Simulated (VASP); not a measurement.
Computed with r2SCAN meta-GGA, VASP's PBE PAW potentials (set 64) (plane waves; VASP).

A VASP calculation is set up with these files.

File KPOINTS:
```
Regular mesh
0
G
  8 8 4
```

File POSCAR:
```
MgSe
1
    4.2160185020    -0.0000000000     0.0000000000
   -2.1080092510     3.6511788652     0.0000000000
    0.0000000000     0.0000000000     6.8032167333
Mg Se
2 2
Direct
  0.6666670000   0.3333330000   0.4980989705
  0.3333330000   0.6666670000   0.9980989705
  0.6666670000   0.3333330000   0.8769010295
  0.3333330000   0.6666670000   0.3769010295
```

INCAR:
```
ALGO = Normal
CSHIFT = 0.1
EDIFF = 1E-7
ENCUT = 400
ISMEAR = 0
LASPH = .True.
LCHARG = .False.
LMAXMIX = 4
LMIXTAU = .True.
LOPTICS = .True.
LPEAD = .True.
LREAL = .False.
LWAVE = .False.
METAGGA = R2SCAN
NBANDS = 36
NEDOS = 1001
NELM = 100
PREC = Accurate
SIGMA = 0.01
SYSTEM = MgSe
```

POTCAR, in this order: Mg Se (PBE.64 set). Program: vasp_std.

What VASP printed:

### OUTCAR
```
 ion  position               nearest neighbor table
   1  0.667  0.333  0.498-   4 2.57   4 2.57   4 2.57   3 2.58
   2  0.333  0.667  0.998-   3 2.57   3 2.57   3 2.57   4 2.58
   3  0.667  0.333  0.877-   2 2.57   2 2.57   2 2.57   1 2.58
   4  0.333  0.667  0.377-   1 2.57   1 2.57   1 2.57   2 2.58
  LATTYP: Found a hexagonal cell.
 ALAT       =     4.2160185020
 C/A-ratio  =     1.6136591265
 Subroutine PRICEL returns:
 Original cell was already a primitive cell.
 Subroutine GETGRP returns: Found 12 space group operations
The static configuration has the point symmetry C_3v.
 The point group associated with its full space group is C_6v.
The dynamic configuration has the point symmetry C_3v.
 Subroutine INISYM returns: Found 12 space group operations
 Subroutine IBZKPT returns following result:
 Found     30 irreducible k-points:

 Following reciprocal coordinates:
            Coordinates               Weight
  0.000000  0.000000  0.000000      1.000000
  0.125000 -0.000000  0.000000      6.000000
  0.250000 -0.000000  0.000000      6.000000
  0.375000 -0.000000  0.000000      6.000000
  0.500000 -0.000000  0.000000      3.000000
  0.125000  0.125000  0.000000      6.000000
  0.250000  0.125000  0.000000     12.000000
  0.375000  0.125000  0.000000     12.000000
  0.250000  0.250000  0.000000      6.000000
  0.375000  0.250000  0.000000      6.000000
  0.000000  0.000000  0.250000      2.000000
  0.125000 -0.000000  0.250000     12.000000
  0.250000 -0.000000  0.250000     12.000000
  0.375000 -0.000000  0.250000     12.000000
  0.500000 -0.000000  0.250000      6.000000
  0.125000  0.125000  0.250000     12.000000
  0.250000  0.125000  0.250000     24.000000
  0.375000  0.125000  0.250000     24.000000
  0.250000  0.250000  0.250000     12.000000
  0.375000  0.250000  0.250000     12.000000
...
```

### OSZICAR
```
       N       E                     dE             d eps       ncg     rms          rms(c)
DAV:   1     0.214743179825E+02    0.21474E+02   -0.42191E+03  2160   0.294E+02
DAV:   2    -0.420624785112E+02   -0.63537E+02   -0.59045E+02  2668   0.750E+01
DAV:   3    -0.457246496759E+02   -0.36622E+01   -0.36208E+01  2668   0.175E+01
DAV:   4    -0.457482633105E+02   -0.23614E-01   -0.23610E-01  2572   0.155E+00
DAV:   5    -0.457484994538E+02   -0.23614E-03   -0.23614E-03  2576   0.156E-01    0.475E+00
DAV:   6    -0.439429462277E+02    0.18056E+01   -0.71268E-01  2412   0.296E+00    0.306E+00
DAV:   7    -0.421462015959E+02    0.17967E+01   -0.20458E-01  2372   0.160E+00    0.182E+00
DAV:   8    -0.433833375020E+02   -0.12371E+01   -0.47164E-01  2216   0.258E+00    0.118E+00
DAV:   9    -0.424280634138E+02    0.95527E+00   -0.17715E-01  2192   0.150E+00    0.509E-01
DAV:  10    -0.427031485570E+02   -0.27509E+00   -0.79914E-02  2168   0.108E+00    0.158E-01
DAV:  11    -0.428084820231E+02   -0.10533E+00   -0.68553E-02  2192   0.116E+00    0.142E-01
DAV:  12    -0.428043612966E+02    0.41207E-02   -0.20781E-03  2616   0.136E-01    0.197E-01
DAV:  13    -0.428045991239E+02   -0.23783E-03   -0.82479E-05  2444   0.386E-02    0.166E-01
DAV:  14    -0.428091097943E+02   -0.45107E-02   -0.17664E-03  2216   0.176E-01    0.484E-01
DAV:  15    -0.428140274320E+02   -0.49176E-02   -0.11869E-03  2416   0.162E-01    0.408E-01
DAV:  16    -0.428136941005E+02    0.33333E-03   -0.41753E-04  2256   0.878E-02    0.111E-01
DAV:  17    -0.428146499079E+02   -0.95581E-03   -0.49522E-04  2224   0.102E-01    0.250E-02
DAV:  18    -0.428146331586E+02    0.16749E-04   -0.40137E-06  2636   0.708E-03    0.265E-02
DAV:  19    -0.428146962819E+02   -0.63123E-04   -0.11378E-05  2312   0.145E-02    0.259E-02
DAV:  20    -0.428147296428E+02   -0.33361E-04   -0.23105E-05  2224   0.197E-02    0.495E-03
DAV:  21    -0.428147293661E+02    0.27672E-06   -0.26404E-06  2508   0.565E-03    0.431E-03
DAV:  22    -0.428147266320E+02    0.27341E-05   -0.34162E-06  2212   0.880E-03    0.694E-03
DAV:  23    -0.428147301645E+02   -0.35325E-05   -0.16942E-07  2616   0.142E-03    0.470E-03
DAV:  24    -0.428147269390E+02    0.32255E-05   -0.97134E-08  2200   0.133E-03    0.235E-03
DAV:  25    -0.428147273152E+02   -0.37614E-06   -0.24204E-08  2060   0.624E-04    0.141E-03
DAV:  26    -0.428147267028E+02    0.61239E-06   -0.30431E-09  1192   0.203E-04    0.781E-04
DAV:  27    -0.428147267954E+02   -0.92619E-07   -0.13773E-09  1172   0.152E-04
   1 F= -.42814727E+02 E0= -.42814727E+02  d E =-.419077E-25
 imaginary and real dielectric function
```

**OUTCAR**
```
------------------------ aborting loop because EDIFF is reached ----------------------------------------
  FORCE on cell =-STRESS in cart. coord.  units (eV):
  Direction    XX          YY          ZZ          XY          YZ          ZX
  --------------------------------------------------------------------------------------
  Total       -0.0036408     -0.0036408     -0.0001933      0.0000000     -0.0000000      0.0000000
  in kB       -0.0557001     -0.0557001     -0.0029571      0.0000000     -0.0000000      0.0000000
  external PRESSURE =      -0.0381191 kB  Pullay stress =       0.0000000 kB
  volume of cell :      104.72
      direct lattice vectors                 reciprocal lattice vectors
     4.216018502  0.000000000  0.000000000     0.237190610  0.136942072  0.000000000
    -2.108009251  3.651178865  0.000000000     0.000000000  0.273884145  0.000000000
     0.000000000  0.000000000  6.803216733     0.000000000  0.000000000  0.146989290
 POSITION                                       TOTAL-FORCE (eV/Angst)
 -----------------------------------------------------------------------------------
      2.10801      1.21706      3.38868         0.000000      0.000000      0.000779
     -0.00000      2.43412      6.79028         0.000000      0.000000      0.000779
      2.10801      1.21706      5.96575         0.000000     -0.000000     -0.000779
     -0.00000      2.43412      2.56414        -0.000000      0.000000     -0.000779
 -----------------------------------------------------------------------------------
    total drift:                               -0.000746      0.000430     -0.012205
  FREE ENERGIE OF THE ION-ELECTRON SYSTEM (eV)
  ---------------------------------------------------
  free  energy   TOTEN  =       -42.8147267954 eV

  energy  without entropy=      -42.8147267954  energy(sigma->0) =      -42.81472680

 plasma frequency squared (from intraband transitions) (eV^2)
  --------------------------------------------------------------------------------------
       0.000       0.000       0.000
       0.000       0.000       0.000
       0.000       0.000       0.000

 plasma frequency squared (from interband transitions, int dw w eps(2)(w)) (eV^2)
  --------------------------------------------------------------------------------------
     209.544       0.000       0.000      -0.000       0.000      -0.000
       0.000       0.000     209.544       0.000      -0.000      -0.000
       0.000       0.000      -0.000       0.000     209.296       0.000
```
(Selected blocks of OUTCAR.)

The structure comes from a computed database's MgSe entry (P6_3mc); how it stands against other phases isn't given here. It was relaxed first.
